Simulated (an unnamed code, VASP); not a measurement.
## ScAlN2 in two plane-wave programs

Wanted: the spread between two codes on one cell, functional and k mesh. The cell is generated by rule, not measured, and may not be a known phase. The cell is taken from a series of runs on this material, whose earlier steps may have relaxed, scaled, displaced or heated it; both programs get it as it stands.

Main program and level: unnamed code; plane waves, with VASP 6.6.1 beside it; HSE06.

The structure was built from a prototype and need not be the compound's stable phase.

### 1. The starting structure

Symmetry: P3m1, No. 156, trigonal system. The conventional cell has a = 3.305 Å, b = 3.305 Å, c = 10.350 Å, α = 90.00°, β = 90.00°, γ = 120.00°. Nearest to Al lie 4 N at 1.90 to 1.97 Å. Nearest to Al lie 4 N at 1.88 to 1.97 Å. N has 4 Al at 1.90 to 1.97 Å nearest. Nearest to N lie 1 Al at 1.88 Å and 3 Sc at 2.01 Å. Nearest to N lie 4 Sc at 2.03 to 2.12 Å. Nearest to N lie 3 Al at 1.97 Å and 1 Sc at 2.14 Å. It derives from AlN. Farther neighbours and most contacts between anions are not listed.

As a file:

```xyz
8
Lattice="3.3047 0.0000 0.0000 -1.6523 2.8619 0.0000 0.0000 0.0000 10.3504" Properties=species:S:1:pos:R:3 pbc="T T T"
Al    0.0000    1.9079    0.2967
Al    1.6523    0.9540    2.6689
N     0.0000    1.9079    2.1950
N     1.6523    0.9540    4.5523
N     0.0000    1.9079    7.3136
N     1.6523    0.9540   10.1435
Sc    0.0000    1.9079    5.1968
Sc    1.6523    0.9540    8.0050
```

### 2. VASP: single point, HSE06

With cell and atoms fixed, the geometry can't cause a difference; cores, projectors, grids and the points listed under the comparison can.

Lines of VASP's logs that name or quote its potential files are left out.

The run reads the wave functions of an earlier VASP run, which isn't shown here.

INCAR

```
SYSTEM = ScAlN2
PREC = Accurate
ENCUT = 520
EDIFF = 1E-06
NELM = 100
ISMEAR = 0
SIGMA = 0.01
LREAL = .FALSE.
ALGO = Normal
LHFCALC = .TRUE.
AEXX = 0.25
GGA = PE
HFSCREEN = 0.208
LASPH = .TRUE.
NBANDS = 32
PRECFOCK = Fast
LORBIT = 11
LWAVE = .FALSE.
LCHARG = .FALSE.
KPAR = 8
ISIF = 2
```

POSCAR

```
ScAlN2
1.0
    3.3046644441      0.0000000000      0.0000000000
   -1.6523322221      2.8619233596      0.0000000000
    0.0000000000      0.0000000000     10.3503616117
Al N Sc
2 4 2
Direct
    0.3333333333      0.6666666667      0.0286679876
    0.6666666667      0.3333333333      0.2578515537
    0.3333333333      0.6666666667      0.2120668889
    0.6666666667      0.3333333333      0.4398211601
    0.3333333333      0.6666666667      0.7066040052
    0.6666666667      0.3333333333      0.9800128540
    0.3333333333      0.6666666667      0.5020872234
    0.6666666667      0.3333333333      0.7734047555
```

KPOINTS

```
Automatic mesh
0
Gamma
6 6 2
0 0 0
```

PAW data sets: Al, N and Sc_sv (PBE family, release 64).

Run with:

```console
$ mpirun -np 8 vasp_std
```

Numbers of over 12 decimals in the logs are rounded to 6 here.

The program printed:

```text
[banner, memory and clock lines left out]
running    8 mpi-ranks, on    1 nodes
 distrk:  each k-point on    1 cores,    8 groups
 distr:  one band on    1 cores,    1 groups

 POSCAR found type information on POSCAR AlN Sc
 POSCAR found :  3 types and       8 ions
|                                                                             |
|           W    W    AA    RRRRR   N    N  II  N    N   GGGG   !!!           |
|           W    W   A  A   R    R  NN   N  II  NN   N  G    G  !!!           |
|           W    W  A    A  R    R  N N  N  II  N N  N  G       !!!           |
|           W WW W  AAAAAA  RRRRR   N  N N  II  N  N N  G  GGG   !            |
|           WW  WW  A    A  R   R   N   NN  II  N   NN  G    G                |
|           W    W  A    A  R    R  N    N  II  N    N   GGGG   !!!           |
|                                                                             |
|     For optimal performance we recommend to set                             |
|       NCORE = 2 up to number-of-cores-per-socket                            |
|     NCORE specifies how many cores store one orbital (NPAR=cpu/NCORE).      |
|     This setting can greatly improve the performance of VASP for DFT.       |
|     The default, NCORE=1 might be grossly inefficient on modern             |
|     multi-core architectures or massively parallel machines. Do your        |
|     Unfortunately you need to use the default for GW and RPA                |
|     calculations (for HF NCORE is supported but not extensively tested      |
|     yet).                                                                   |
|                                                                             |

 LDA part: xc-table for (Slater+PW92), standard interpolation
 found WAVECAR, reading the header
 POSCAR, INCAR and KPOINTS ok, starting setup
 FFT: planning ... GRIDC
 FFT: planning ... GRID_SOFT
 FFT: planning ... GRID
 reading WAVECAR
 the WAVECAR file was read successfully
 initial charge from wavefunction
 entering main loop
       N       E                     dE             d eps       ncg     rms          rms(c)
DAV:   1    -0.767692924086E+02   -0.76769E+02   -0.25873E+00  1488   0.178E+01    0.117E+01
DAV:   2    -0.767492358284E+02    0.20057E-01   -0.14575E-01  1256   0.381E+00    0.768E+00
DAV:   3    -0.767412014146E+02    0.80344E-02   -0.50914E-02  1392   0.229E+00    0.496E+00
DAV:   4    -0.767398081080E+02    0.13933E-02   -0.44107E-03  1480   0.740E-01    0.299E+00
DAV:   5    -0.767391449240E+02    0.66318E-03   -0.30658E-03  1328   0.338E-01    0.177E+00
DAV:   6    -0.767390629409E+02    0.81983E-04   -0.37168E-04  1408   0.152E-01    0.103E+00
DAV:   7    -0.767389919528E+02    0.70988E-04   -0.93248E-05  1472   0.763E-02    0.596E-01
DAV:   8    -0.767389803449E+02    0.11608E-04   -0.28305E-05  1344   0.389E-02    0.343E-01
DAV:   9    -0.767389758607E+02    0.44842E-05   -0.32159E-06   968   0.206E-02    0.201E-01
DAV:  10    -0.767389751715E+02    0.68918E-06   -0.42681E-06  1072   0.188E-02
   1 F= -.76738975E+02 E0= -.76738975E+02  d E =-.185547-121
```

OUTCAR, selected parts (step 2):

```text
ion  position               nearest neighbor table
   1  0.333  0.667  0.029-   3 1.90   6 1.97   6 1.97   6 1.97   2 3.04   2 3.04   2 3.04   8 3.26
                             8 3.26   8 3.26
   2  0.667  0.333  0.258-   4 1.88   3 1.97   3 1.97   3 1.97   1 3.04   1 3.04   1 3.04   7 3.17
                             7 3.17   7 3.17
   3  0.333  0.667  0.212-   1 1.90   2 1.97   2 1.97   2 1.97
   4  0.667  0.333  0.440-   2 1.88   7 2.01   7 2.01   7 2.01
   5  0.333  0.667  0.707-   8 2.03   8 2.03   8 2.03   7 2.12
   6  0.667  0.333  0.980-   1 1.97   1 1.97   1 1.97   8 2.14
   7  0.333  0.667  0.502-   4 2.01   4 2.01   4 2.01   5 2.12   2 3.17   2 3.17   2 3.17   8 3.40
                             8 3.40   8 3.40
   8  0.667  0.333  0.773-   5 2.03   5 2.03   5 2.03   6 2.14   1 3.26   1 3.26   1 3.26   7 3.40
                             7 3.40   7 3.40

  LATTYP: Found a hexagonal cell.
 ALAT       =     3.3046644441
 C/A-ratio  =     3.1320461689

 Subroutine GETGRP returns: Found  6 space group operations
 (whereof  6 operations were pure point group operations)

The static configuration has the point symmetry C_3v.

 Found     14 irreducible k-points:

   k-points           NKPTS =     14   k-points in BZ     NKDIM =     72   number of bands    NBANDS=     32

   dimension x,y,z NGX =    28 NGY =   28 NGZ =   80
   dimension x,y,z NGXF=    56 NGYF=   56 NGZF=  160

   ENCUT  =  520.0 eV  38.22 Ry    6.18 a.u.   6.14  6.14 19.24*2*pi/ulx,y,z

   NELECT =      48.0000    total number of electrons

 k-points in reciprocal lattice and weights: Automatic mesh
   0.00000000  0.00000000  0.00000000       0.014
   0.16666667 -0.00000000  0.00000000       0.083
   0.33333333 -0.00000000  0.00000000       0.083
   0.50000000 -0.00000000  0.00000000       0.042
   0.16666667  0.16666667  0.00000000       0.083
   0.33333333  0.16666667  0.00000000       0.167
   0.33333333  0.33333333  0.00000000       0.028
   0.00000000  0.00000000  0.50000000       0.014
   0.16666667 -0.00000000  0.50000000       0.083
[...]
0.33333333  0.16666667  0.50000000       0.167
   0.33333333  0.33333333  0.50000000       0.028

  exchange ACFDT corr.  =         0.00000000  see jH, gK, PRB 81, 115126

 average (electrostatic) potential at core
       1 -70.0442       2 -69.8358       3 -56.7598       4 -56.1966       5 -56.5504
       6 -56.9875       7 -38.7940       8 -39.1294

 E-fermi :   3.5837

 k-point     1 :       0.0000    0.0000    0.0000
  band No.  band energies     occupation
    ...
     20       2.4487      2.00000
     21       2.4487      2.00000
     22       2.9664      2.00000
     23       2.9664      2.00000
     24       3.2054      2.00000
     25       8.1539      0.00000
     26       9.7203      0.00000
     27       9.9852      0.00000
     28       9.9852      0.00000
     29      10.8325      0.00000
    ...

 k-point     2 :       0.1667   -0.0000    0.0000
  band No.  band energies     occupation
    ...
     20       2.2512      2.00000
     21       2.3279      2.00000
     22       2.3377      2.00000
     23       2.9105      2.00000
     24       3.3091      2.00000
     25       9.1702      0.00000
     26       9.3621      0.00000
     27       9.8732      0.00000
     28      10.2357      0.00000
     29      10.4967      0.00000
    ...

 k-point     3 :       0.3333   -0.0000    0.0000
  band No.  band energies     occupation
    ...
     20       2.2689      2.00000
     21       2.4372      2.00000
     22       2.5915      2.00000
     23       3.1271      2.00000
     24       3.1335      2.00000
     25       8.1566      0.00000
     26       9.4158      0.00000
     27       9.6546      0.00000
     28      10.1638      0.00000
     29      10.6661      0.00000
    ...

  Total        0.7676629      0.7676629      0.7731939     -0.0000000     -0.0000000      0.0000000
  in kB       12.5643561     12.5643561     12.6548826     -0.0000000     -0.0000000      0.0000000
  external PRESSURE =      12.5945316 kB  Pullay stress =       0.0000000 kB

  energy-cutoff  :      520.00
  volume of cell :       97.89
      direct lattice vectors                 reciprocal lattice vectors
     3.304664444  0.000000000  0.000000000     0.302602584  0.174707683  0.000000000
    -1.652332222  2.861923360  0.000000000     0.000000000  0.349415367  0.000000000
     0.000000000  0.000000000 10.350361612     0.000000000  0.000000000  0.096614982

 POSITION                                       TOTAL-FORCE (eV/Angst)
 -----------------------------------------------------------------------------------
     -0.00000      1.90795      0.29672         0.000000     -0.000000      0.208541
      1.65233      0.95397      2.66886        -0.000000     -0.000000      0.102382
     -0.00000      1.90795      2.19497        -0.000000      0.000000     -0.146515
      1.65233      0.95397      4.55231        -0.000000     -0.000000     -0.195606
     -0.00000      1.90795      7.31361        -0.000000      0.000000      0.032321
      1.65233      0.95397     10.14349        -0.000000      0.000000      0.053838
     -0.00000      1.90795      5.19678        -0.000000     -0.000000     -0.063117
      1.65233      0.95397      8.00502         0.000000     -0.000000      0.008156
 -----------------------------------------------------------------------------------
    total drift:                               -0.000004      0.000006     -0.000232

  FREE ENERGIE OF THE ION-ELECTRON SYSTEM (eV)
  ---------------------------------------------------
  free  energy   TOTEN  =       -76.7389751715 eV

  energy  without entropy=      -76.7389751715  energy(sigma->0) =      -76.73897517

 total charge
# of ion       s       p       d       tot
------------------------------------------
    1        0.403   0.408   0.000   0.811
    2        0.398   0.407   0.000   0.805
    3        1.219   2.585   0.000   3.805
    4        1.257   2.600   0.000   3.857
    5        1.264   2.541   0.000   3.806
    6        1.224   2.541   0.000   3.764
    7        2.272   6.297   1.246   9.814
    8        2.271   6.287   1.232   9.790
--------------------------------------------------
tot         10.308  23.666   2.477  36.452

[... 3 further parts left out ...]
```

The run ends at a pressure of 1.26 GPa, with forces up to 0.21 eV/Å.

[end of part 1 of 2]

[Lines on the potential files, build, host, timing and source positions are cut from VASP's logs without a mark.]

[Logs are printed without paths, hosts, clocks, repeated set-up lines and the standing remarks that a program may print on its own settings, such as how far it seeks lower states.]

[Hosts, paths, dates, database ids (printed as entryN), source tags and the programs' standing remarks are cut or masked in the printed files.]

[VASP runs that did not converge can be left out without a line of their own.]
